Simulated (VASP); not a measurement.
Energy against volume of TaC (rock salt). These are TPSS meta-GGA, VASP's PBE PAW potentials (set 64) (plane waves; VASP) values and carry that method's errors. Run with 520 eV cut-off, 14×14×14 Γ-centred mesh, first-order Methfessel-Paxton smearing of 0.10 eV, potentials Ta_pv C.

```csv
V (Å³/atom),E (eV/atom)
10.512,-12.60312
10.847,-12.63848
11.183,-12.64960
11.518,-12.64000
```

Task: Fit these four points and predict the energy of the run at 11.854 Å³/atom.

Result: A cubic in V^(−2/3), the third-order Birch-Murnaghan form, passes through the four points with V0 = 11.19 Å³/atom and B0 = 329 GPa, and gives -12.6127 eV/atom there. The run gave -12.6127 eV/atom, +0.0 meV/atom from the fit; all five points give B0 = 329 GPa.

The compound is TaC in the rock salt structure. It was relaxed first.
